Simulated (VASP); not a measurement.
Here is the system:

```xyz
3
Lattice="0.0000 3.7985 3.7985 3.7985 0.0000 3.7985 3.7985 3.7985 0.0000" Properties=species:S:1:pos:R:3 pbc="T T T"
K      5.6978     5.6978     5.6978
K      1.8993     1.8993     1.8993
S      0.0000     0.0000     0.0000
```

Calculation: PBE GGA, VASP's PBE PAW potentials (set 64) (plane waves; VASP). Settings: 300 eV cut-off, 5×5×5 Γ-centred mesh, Fermi-Dirac smearing of 0.010 eV, potentials K_sv S.

At this cut-off the stress carries a Pulay error, which pulls relaxed volumes low.

Question: Give the stress tensor in GPa (positive for a compressed cell).

Answer: 
```
-1.06   0.00   0.00
 0.00  -1.06   0.00
 0.00   0.00  -1.06
```
The pressure is its mean diagonal, -1.06 GPa.

The structure comes from a computed database's K2S entry; how it stands against other phases isn't given here. The cell was not relaxed at this level.
